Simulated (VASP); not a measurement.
# RbCrBr3 (Pm-3m) in VASP: further runs

The runs below take RbCrBr3 through single point, relaxation of cell and atoms, with LDA.

All numbers are computed with VASP 6.6.1; they aren't measurements. Logs are shortened: lines on timing, memory, paths and dates and some standing lists are left out, and cuts for length are marked.

### Step 1. The crystal as given

The structure is cubic, space group Pm-3m (No. 221). Conventional cell: a = 4.949 Å, b = 4.949 Å, c = 4.949 Å, α = 90.00°, β = 90.00°, γ = 90.00°. Around Rb (site symmetry m-3m) lie 12 Br at 3.50 Å. Around Cr (site symmetry m-3m) lie 6 Br at 2.47 Å. Br (site symmetry 4/mmm) has 2 Cr at 2.47 Å as nearest neighbours.

The cell was built by a generator and needn't be a form met in nature.

### Step 2. Single point, LDA

The input, INCAR:

```
PREC = Accurate
ENCUT = 520
EDIFF = 1E-6
ISMEAR = -1
SIGMA = 0.02
LREAL = F
LASPH = T
NELM = 100
ALGO = Normal
ISIF = 2
LWAVE = F
LCHARG = F
GGA = CA
NBANDS = 29
```

The input, KPOINTS:

```
regular mesh
0
Gamma
  4 4 4
```

The input, POSCAR:

```
RbCrBr3
1.0
    4.9489726674      0.0000000000      0.0000000000
    0.0000000000      4.9489726674      0.0000000000
    0.0000000000      0.0000000000      4.9489726674
Rb Cr Br
1 1 3
Direct
    0.0000000000      0.0000000000      0.0000000000
    0.5000000000      0.5000000000      0.5000000000
    0.5000000000      0.5000000000      0.0000000000
    0.5000000000      0.0000000000      0.5000000000
    0.0000000000      0.5000000000      0.5000000000
```

Potentials or basis: VASP PAW LDA potentials, release 64 (Rb_sv, Cr_pv, Br).

Run with:

```
cat potpaw_LDA.64/Rb_sv/POTCAR potpaw_LDA.64/Cr_pv/POTCAR potpaw_LDA.64/Br/POTCAR > POTCAR
mpirun -np 1 vasp_std > vasp.out
```

OUTCAR:

```text
PREC = Accurate
   ENCUT = 520
   EDIFF = 1E-6
   ISMEAR = -1
   LREAL = F
   LASPH = T
   NELM = 100
   ISIF = 2
   GGA = CA

 ion  position               nearest neighbor table
   1  0.000  0.000  0.000-   3 3.50   4 3.50   5 3.50   4 3.50   5 3.50   3 3.50   5 3.50   5 3.50
                             3 3.50   4 3.50   4 3.50   3 3.50   2 4.29   2 4.29   2 4.29   2 4.29
   2  0.500  0.500  0.500-   3 2.47   4 2.47   5 2.47   3 2.47   4 2.47   5 2.47   1 4.29   1 4.29
                             1 4.29   1 4.29   1 4.29   1 4.29   1 4.29   1 4.29
   3  0.500  0.500  0.000-   2 2.47   2 2.47   1 3.50   1 3.50   1 3.50   1 3.50
   4  0.500  0.000  0.500-   2 2.47   2 2.47   1 3.50   1 3.50   1 3.50   1 3.50
   5  0.000  0.500  0.500-   2 2.47   2 2.47   1 3.50   1 3.50   1 3.50   1 3.50

  LATTYP: Found a simple cubic cell.
 ALAT       =     4.9489726674

  Lattice vectors:

 A1 = (   4.9489726674,   0.0000000000,   0.0000000000)
 A2 = (   0.0000000000,   4.9489726674,   0.0000000000)
 A3 = (   0.0000000000,   0.0000000000,   4.9489726674)

Analysis of symmetry for initial positions (statically):
=====================================================================
 Subroutine PRICEL returns:
 Original cell was already a primitive cell.

 Routine SETGRP: Setting up the symmetry group for a
 simple cubic supercell.

 Subroutine GETGRP returns: Found 48 space group operations
 (whereof 48 operations were pure point group operations)
 out of a pool of 48 trial point group operations.

The static configuration has the point symmetry O_h .

Analysis of symmetry for dynamics (positions and initial velocities):
=====================================================================
 Subroutine PRICEL returns:
 Original cell was already a primitive cell.

 Routine SETGRP: Setting up the symmetry group for a
 simple cubic supercell.

 Subroutine GETGRP returns: Found 48 space group operations
 (whereof 48 operations were pure point group operations)
 out of a pool of 48 trial point group operations.

The dynamic configuration has the point symmetry O_h .

 Subroutine INISYM returns: Found 48 space group operations
 (whereof 48 operations are pure point group operations),
 and found     1 'primitive' translations

----------------------------------------------------------------------------------------

                                     Primitive cell

  volume of cell :     121.2119

  direct lattice vectors                    reciprocal lattice vectors
     4.948972667  0.000000000  0.000000000     0.202062138  0.000000000  0.000000000
[... 81 lines left out ...]
   IBRION =     -1    ionic relax: 0-MD 1-quasi-New 2-CG
   NFREE  =      0    steps in history (QN), initial steepest desc. (CG)
   ISIF   =      2    stress and relaxation
   ISYM   =      2    0-nonsym 1-usesym 2-fastsym
   POTIM  = 0.5000    time-step for ionic-motion
   TEBEG  =    0.0;   TEEND  =   0.0 temperature during run
   PSTRESS=    0.0 pullay stress
   NELECT =      42.0000    total number of electrons
   NUPDOWN=      -1.0000    fix difference up-down
   EMIN   =  10.00;   EMAX   =-10.00  energy-range for DOS
   EFERMI =   0.00;   METHOD = LEGACY
   ISMEAR =    -1;   SIGMA  =   0.02  broadening in eV -4-tet -1-fermi 0-gaus
   EFERMI_NEDOS =   21; number of points for ismear=-14 and -15
   IALGO  =     38    algorithm
   IMIX   =      4    mixing-type and parameters
     AMIX     =   0.40;   BMIX     =  1.00
     AMIX_MAG =   1.60;   BMIX_MAG =  1.00
  volume/ion in A,a.u.               =      24.24       163.60
  Fermi-wavevector in a.u.,A,eV,Ry     =   1.149854  2.172910 17.989151  1.322165
  Thomas-Fermi vector in A             =   2.286522
   LORBIT       =      0    0 simple, 1 ext, 2 COOP (PROOUT), +10 PAW based schemes
   GGA     = CA    functional components
   LHFCALC =     F    Hartree Fock is set to
   AEXX    =    0.0000 exact exchange contribution
   IVDW    =     0    specifies the selected vdW correction
   LEPSILON=     F    determine dielectric tensor
   LRPA    =     F    only Hartree local field effects (RPA)
 non-spin polarized calculation
  energy-cutoff  :      520.00
  volume of cell :      121.21
 maximum number of plane-waves:      3294
 NGX is ok and might be reduce to    40
   NGX = 19   NGY = 19   NGZ = 19

 number of electron      42.0000002 magnetization

 Free energy of the ion-electron system (eV)
  ---------------------------------------------------
  ext. energy  EPLUGINS =         0.00000000
  ---------------------------------------------------
  free energy    TOTEN  =       -21.52704524 eV

  energy without entropy =      -21.51684803  energy(sigma->0) =      -21.52194664

 E-fermi :   4.0715     XC(G=0):  -9.8263

 val. band max:        3.9358073232   @ k =   0.2500   0.2500   0.2500
 cond. band min:       4.0716639836   @ k =   0.2500   0.2500   0.0000
 fundamental gap:      0.1358566604
 Fermi energy:         4.0714871254

 k-point     1 :       0.0000    0.0000    0.0000
  band No.  band energies     occupation
      1     -38.7092      2.00000
      2     -38.7092      2.00000
      3     -38.7092      2.00000
      4     -22.8788      2.00000
      5     -12.7731      2.00000
      6     -11.6639      2.00000
[... 309 lines left out ...]
     28       8.0631      0.00000
     29       9.8567      0.00000

------------------------ aborting loop because EDIFF is reached ----------------------------------------

  FORCE on cell =-STRESS in cart. coord.  units (eV):
  Direction    XX          YY          ZZ          XY          YZ          ZX
  --------------------------------------------------------------------------------------
  -------------------------------------------------------------------------------------
  Total        0.0605662      0.0605662      0.0605662      0.0000000      0.0000000     -0.0000000
  in kB        0.8005636      0.8005636      0.8005636      0.0000000      0.0000000     -0.0000000
  external PRESSURE =       0.8005636 kB  Pullay stress =       0.0000000 kB

 VOLUME and BASIS-vectors are now :
 -----------------------------------------------------------------------------
  energy-cutoff  :      520.00
  volume of cell :      121.21
      direct lattice vectors                 reciprocal lattice vectors
     4.948972667  0.000000000  0.000000000     0.202062138  0.000000000  0.000000000
     0.000000000  4.948972667  0.000000000     0.000000000  0.202062138  0.000000000
     0.000000000  0.000000000  4.948972667     0.000000000  0.000000000  0.202062138

 POSITION                                       TOTAL-FORCE (eV/Angst)
 -----------------------------------------------------------------------------------
      0.00000      0.00000      0.00000         0.000000      0.000000      0.000000
      2.47449      2.47449      2.47449         0.000000      0.000000      0.000000
      2.47449      2.47449      0.00000         0.000000      0.000000      0.000000
      2.47449      0.00000      2.47449         0.000000      0.000000      0.000000
      0.00000      2.47449      2.47449         0.000000      0.000000      0.000000
 -----------------------------------------------------------------------------------
    total drift:                               -0.000000      0.000000     -0.000000

  FREE ENERGIE OF THE ION-ELECTRON SYSTEM (eV)
  ---------------------------------------------------
  free  energy   TOTEN  =       -21.5270452432 eV

  energy  without entropy=      -21.5168480275  energy(sigma->0) =      -21.52194664
```

Run time: 26 s. Hardware: 1 thread of Intel Xeon Platinum 8488C (Sapphire Rapids), shared host; peak memory 0.21 GiB.

Results:

- Free energy: -21.5270 eV
- Pressure: 0.1 GPa
- Band gap on the k mesh: none (metal or under the smearing width)

Levels at points of the mesh, in eV from the Fermi level:
| k point | band 16 | band 17 | band 18 | band 19 | band 20 | band 21 | band 22 | band 23 | band 24 | band 25 |
| --- | --- | --- | --- | --- | --- | --- | --- | --- | --- | --- |
| (0.00, 0.00, 0.00) | -3.34 | -2.61 | -2.61 | -2.61 | -0.97 | -0.97 | -0.97 | -0.23 | -0.23 | 2.32 |
| (0.50, 0.00, 0.00) | -4.17 | -3.80 | -2.99 | -2.99 | -0.92 | -0.22 | 0.12 | 0.12 | 0.58 | 4.63 |
| (0.50, 0.50, 0.00) | -4.37 | -3.84 | -3.84 | -2.21 | 0.07 | 0.11 | 0.11 | 0.26 | 2.78 | 5.40 |
| (0.50, 0.50, 0.50) | -5.02 | -2.16 | -2.16 | -2.16 | 0.34 | 0.34 | 0.34 | 2.80 | 2.80 | 3.33 |

Caveat: the run has no spin polarisation; semilocal functionals often make such compounds metallic where correlation or magnetic order opens a gap, which also shifts bond lengths.

### Step 3. Relaxation of cell and atoms, LDA

This run uses another cell than the first one, of 32.64 Å³/atom, 1.346 times its volume.

The input, INCAR:

```
PREC = Accurate
ENCUT = 600
EDIFF = 1E-6
ISMEAR = -1
SIGMA = 0.02
LREAL = F
LASPH = T
NELM = 100
ALGO = Normal
ISIF = 3
LWAVE = F
LCHARG = F
GGA = CA
IBRION = 2
NSW = 100
EDIFFG = -0.01
```

The input, KPOINTS:

```
Automatic mesh
0
Gamma
  4 4 4
```

POSCAR, as its differences from that of step 2:

```diff
@@ -2,5 +2,5 @@
 1.0
-    4.9489726674      0.0000000000      0.0000000000
-    0.0000000000      4.9489726674      0.0000000000
-    0.0000000000      0.0000000000      4.9489726674
+    5.4648000000      0.0000000000      0.0000000000
+    0.0000000000      5.4648000000      0.0000000000
+    0.0000000000      0.0000000000      5.4648000000
 Rb Cr Br
```

Potentials or basis: VASP PAW LDA potentials, release 64 (Rb_sv, Cr_pv, Br).

Run with:

```
cat potpaw_LDA.64/Rb_sv/POTCAR potpaw_LDA.64/Cr_pv/POTCAR potpaw_LDA.64/Br/POTCAR > POTCAR
mpirun -np 1 vasp_std > vasp.out
```

Run time: 2.2 min. Hardware: 1 thread of Intel Xeon Platinum 8488C (Sapphire Rapids), shared host; peak memory 0.29 GiB.

The run converged. Its results:

```
Free energy                            : -21.5321 eV
Relaxed volume                         : 24.30 Å³/atom
Relaxed cell                           : a = 4.953 Å, b = 4.953 Å, c = 4.953 Å, α = 90.00°, β = 90.00°, γ = 90.00°
Space group after relaxing (to 0.05 Å) : Pm-3m (No. 221)
Energy gained by relaxing              : 250.4 meV/atom
Ionic steps                            : 5
Pressure after relaxing                : 0.0 GPa
Band gap on the k mesh                 : none (metal or under the smearing width)
```

Step by step:
| step | energy change (eV) | largest force (eV/Å) | pressure (GPa) | volume (Å³) |
| --- | --- | --- | --- | --- |
| 1 | 0.0000 | 0.0000 | -7.16 | 163.20 |
| 2 | -1.1468 | 0.0000 | -3.21 | 131.12 |
| 3 | -1.2514 | 0.0000 | -0.24 | 122.03 |
| 4 | -1.2518 | 0.0000 | 0.07 | 121.29 |
| 5 | -1.2518 | 0.0000 | -0.02 | 121.50 |

Final structure:
```
CELL_PARAMETERS angstrom
4.95284 0.00000 0.00000
0.00000 4.95284 0.00000
0.00000 0.00000 4.95284
ATOMIC_POSITIONS crystal
Rb 0.00000 0.00000 0.00000
Cr 0.50000 0.50000 0.50000
Br 0.50000 0.50000 0.00000
Br 0.50000 0.00000 0.50000
Br 0.00000 0.50000 0.50000
```

Levels at points of the mesh, in eV from the Fermi level:
```tsv
k point	band 17	band 18	band 19	band 20	band 21	band 22	band 23	band 24
(0.00, 0.00, 0.00)	-2.61	-2.61	-2.61	-0.96	-0.96	-0.96	-0.23	-0.23
(0.50, 0.00, 0.00)	-3.79	-2.99	-2.99	-0.92	-0.22	0.12	0.12	0.58
(0.50, 0.50, 0.00)	-3.83	-3.83	-2.21	0.07	0.11	0.11	0.26	2.77
(0.50, 0.50, 0.50)	-2.16	-2.16	-2.16	0.34	0.34	0.34	2.79	2.79
```

Caveat: the volume moved by over 15 % at a fixed basis, so the end points are rough; the run has no spin polarisation; semilocal functionals often make such compounds metallic where correlation or magnetic order opens a gap, which also shifts bond lengths.
